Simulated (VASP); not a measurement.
Given:

```
CELL_PARAMETERS angstrom
      0.00000     2.81394     2.75960
      2.87450     0.00000     2.75960
      2.87450     2.81394     0.00000
ATOMIC_POSITIONS crystal
  Zn 0.00000 0.00000 0.00000
  Se 0.23332 0.26668 0.26668
```

Method: PBE GGA, VASP's PBE PAW potentials (set 64) (plane waves; VASP). Numerical set-up: 400 eV cut-off, 7×7×7 Γ-centred mesh, Gaussian smearing of 0.050 eV, potentials Zn Se.

Problem. Predict the energy per atom (σ→0), pressure, band gap (on the k-mesh) with the smallest direct gap where there is one.

Solution. 
```yaml
band gap (on the k-mesh): 1.24 eV
smallest direct gap (on the k-mesh): 1.24 eV
energy per atom (σ→0): -2.985 eV/atom
pressure: 3.73 GPa
```

The absolute energy has meaning only against runs of the same code, potentials and settings.

The compound is ZnSe in the zinc blende structure. The cell was not relaxed at this level, atoms are displaced from their ideal sites.
